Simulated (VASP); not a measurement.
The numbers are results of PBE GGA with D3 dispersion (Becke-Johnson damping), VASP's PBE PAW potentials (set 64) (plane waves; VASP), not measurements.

VASP input:

### POSCAR
```
Mg2Sn
1
    0.0000000000     3.3869295086     3.3869295086
    3.3869295086     0.0000000000     3.3869295086
    3.3869295086     3.3869295086     0.0000000000
Mg Sn
2 1
Direct
  0.2500000000   0.2500000000   0.2500000000
  0.7500000000   0.7500000000   0.7500000000
  1.0000000000   1.0000000000   1.0000000000
```

**INCAR**
```
ALGO = Normal
EDIFF = 1E-7
ENCUT = 520
GGA = PE
ISIF = 2
ISMEAR = 1
IVDW = 12
LASPH = .TRUE.
LCHARG = .FALSE.
LMAXMIX = 4
LREAL = .FALSE.
LWAVE = .FALSE.
NELM = 100
PREC = Accurate
SIGMA = 0.1
SYSTEM = Mg2Sn
```

### KPOINTS
```
Regular mesh
0
Gamma
 8 8 8
```

POTCAR, in this order: Mg Sn_d (PBE.64 set). Program: vasp_std.

The resulting files:

### OUTCAR
```
 ion  position               nearest neighbor table
   1  0.250  0.250  0.250-   3 2.93   3 2.93   3 2.93   3 2.93   2 3.39   2 3.39   2 3.39   2 3.39
                             2 3.39   2 3.39
   2  0.750  0.750  0.750-   3 2.93   3 2.93   3 2.93   3 2.93   1 3.39   1 3.39   1 3.39   1 3.39
                             1 3.39   1 3.39
   3  0.000  0.000  0.000-   1 2.93   2 2.93   2 2.93   2 2.93   2 2.93   1 2.93   1 2.93   1 2.93
  LATTYP: Found a face centered cubic cell.
 ALAT       =     6.7738590172
 Subroutine PRICEL returns:
 Original cell was already a primitive cell.
 Subroutine GETGRP returns: Found 48 space group operations
The static configuration has the point symmetry O_h .
The dynamic configuration has the point symmetry O_h .
 Subroutine INISYM returns: Found 48 space group operations
 Subroutine IBZKPT returns following result:
 Found     29 irreducible k-points:

 Following reciprocal coordinates:
            Coordinates               Weight
  0.000000  0.000000  0.000000      1.000000
  0.125000  0.000000  0.000000      8.000000
  0.250000  0.000000  0.000000      8.000000
  0.375000  0.000000  0.000000      8.000000
  0.500000  0.000000  0.000000      4.000000
  0.125000  0.125000  0.000000      6.000000
  0.250000  0.125000  0.000000     24.000000
  0.375000  0.125000  0.000000     24.000000
  0.500000  0.125000  0.000000     24.000000
 -0.375000  0.125000  0.000000     24.000000
 -0.250000  0.125000  0.000000     24.000000
 -0.125000  0.125000  0.000000     12.000000
  0.250000  0.250000  0.000000      6.000000
  0.375000  0.250000  0.000000     24.000000
  0.500000  0.250000  0.000000     24.000000
 -0.375000  0.250000  0.000000     24.000000
 -0.250000  0.250000  0.000000     12.000000
  0.375000  0.375000  0.000000      6.000000
  0.500000  0.375000  0.000000     24.000000
 -0.375000  0.375000  0.000000     12.000000
  0.500000  0.500000  0.000000      3.000000
  0.375000  0.250000  0.125000     24.000000
  0.500000  0.250000  0.125000     48.000000
 -0.375000  0.250000  0.125000     24.000000
  0.500000  0.375000  0.125000     24.000000
 -0.375000  0.375000  0.125000     48.000000
 -0.250000  0.375000  0.125000     24.000000
 -0.375000  0.500000  0.125000     12.000000
 -0.250000  0.500000  0.250000      6.000000
   k-points           NKPTS =     29   k-points in BZ     NKDIM =     29   number of bands    NBANDS=     13
   number of dos      NEDOS =    301   number of ions     NIONS =      3
   total plane-waves  NPLWV =  46656
   dimension x,y,z NGX =    36 NGY =   36 NGZ =   36
   dimension x,y,z NGXF=    72 NGYF=   72 NGZF=   72
   ions per type =               2   1
   PREC   = accura    normal or accurate (medium, high low for compatibility)
   ISTART =      0    job   : 0-new  1-cont  2-samecut
   ICHARG =      2    charge: 1-file 2-atom 10-const
   ISPIN  =      1    spin polarized calculation?
   LNONCOLLINEAR =      F non collinear calculations
   LSORBIT =      F    spin-orbit coupling
   INIWAV =      1    electr: 0-lowe 1-rand  2-diag
   ENCUT  =  520.0 eV  38.22 Ry    6.18 a.u.   8.91  8.91  8.91*2*pi/ulx,y,z
   NELM   =    100;   NELMIN=  2; NELMDL= -5     # of ELM steps
   EDIFF  = 0.1E-06   stopping-criterion for ELM
   LREAL  =      F    real-space projection
   NLSPLINE    = F    spline interpolate recip. space projectors
   LMAXMIX     =    4 max onsite mixed and CHGCAR
   VOSKOWN=      0    Vosko Wilk Nusair interpolation
   EDIFFG = 0.1E-05   stopping-criterion for IOM
   NSW    =      0    number of steps for IOM
   NBLOCK =      1;   KBLOCK =      1    inner block; outer block
   IBRION =     -1    ionic relax: 0-MD 1-quasi-New 2-CG
   NFREE  =      0    steps in history (QN), initial steepest desc. (CG)
   ISIF   =      2    stress and relaxation
   ISYM   =      2    0-nonsym 1-usesym 2-fastsym
...
```

File OSZICAR:
```
       N       E                     dE             d eps       ncg     rms          rms(c)
DAV:   1     0.881069612207E+02    0.88107E+02   -0.86888E+03   759   0.145E+03
DAV:   2    -0.677178245759E+00   -0.88784E+02   -0.86365E+02   779   0.311E+02
DAV:   3    -0.754350831413E+01   -0.68663E+01   -0.66565E+01   977   0.832E+01
DAV:   4    -0.771519955778E+01   -0.17169E+00   -0.17167E+00   888   0.144E+01
DAV:   5    -0.772140700099E+01   -0.62074E-02   -0.62070E-02  1048   0.256E+00    0.322E+00
DAV:   6    -0.748698384339E+01    0.23442E+00   -0.26600E-01   904   0.227E+00    0.181E+00
DAV:   7    -0.742457398278E+01    0.62410E-01   -0.21745E-01   909   0.315E+00    0.471E-01
DAV:   8    -0.742598666805E+01   -0.14127E-02   -0.15095E-02   894   0.167E+00    0.165E-01
DAV:   9    -0.742620258487E+01   -0.21592E-03   -0.12229E-03   919   0.486E-01    0.324E-02
DAV:  10    -0.742620462703E+01   -0.20422E-05   -0.99985E-05   853   0.711E-02    0.139E-02
DAV:  11    -0.742621850244E+01   -0.13875E-04   -0.42890E-05   802   0.596E-02    0.893E-03
DAV:  12    -0.742621855253E+01   -0.50087E-07   -0.85170E-07   975   0.117E-02
   1 F= -.83062865E+01 E0= -.83065108E+01  d E =0.672780E-03
```

### OUTCAR
```
------------------------ aborting loop because EDIFF is reached ----------------------------------------
 Edisp (eV)   -0.88007
  FORCE on cell =-STRESS in cart. coord.  units (eV):
  Direction    XX          YY          ZZ          XY          YZ          ZX
  --------------------------------------------------------------------------------------
  Total      -0.61440    -0.61440    -0.61440    -0.00000    -0.00000    -0.00000
  in kB     -12.66825   -12.66825   -12.66825    -0.00000    -0.00000    -0.00000
  external pressure =      -12.67 kB  Pullay stress =        0.00 kB
  volume of cell :       77.70
      direct lattice vectors                 reciprocal lattice vectors
     0.000000000  3.386929509  3.386929509    -0.147626338  0.147626338  0.147626338
     3.386929509  0.000000000  3.386929509     0.147626338 -0.147626338  0.147626338
     3.386929509  3.386929509  0.000000000     0.147626338  0.147626338 -0.147626338
  FREE ENERGIE OF THE ION-ELECTRON SYSTEM (eV)
  ---------------------------------------------------
  free  energy   TOTEN  =        -8.3062865291 eV

  energy  without entropy=       -8.3069593093  energy(sigma->0) =       -8.30651079
```
(Selected blocks of OUTCAR.)

The compound is Mg2Sn in the antifluorite structure. This cell is one point of a volume scan, at 1.03 of the reference volume.
